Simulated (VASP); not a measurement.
```yaml
crystal:
  lattice:
    - [0.00000, 2.18970, 2.18970]
    - [2.18970, 0.00000, 2.18970]
    - [2.18970, 2.18970, 0.00000]
  atoms:
    - { symbol: Si, position: [0.04567, 0.95433, 0.04567] }
    - { symbol: C, position: [0.25000, 0.25000, 0.25000] }
```

Method: PBE GGA, VASP's PBE PAW potentials (set 64) (plane waves; VASP). Numerical set-up: 600 eV cut-off, 10×10×10 Γ-centred mesh, Gaussian smearing of 0.050 eV, potentials Si C.

Q: Estimate the energy per atom (σ→0), pressure, largest force, band gap (on the k-mesh) with the smallest direct gap where there is one.

A: 
band gap (on the k-mesh): 0.47 eV
smallest direct gap (on the k-mesh): 4.05 eV
energy per atom (σ→0): -7.350 eV/atom
pressure: 4.26 GPa
largest force: 3.530 eV/Å

Only differences to runs with the same potentials and settings are physical.

The compound is SiC in the zinc blende structure. This cell was strained or had an atom moved on purpose.
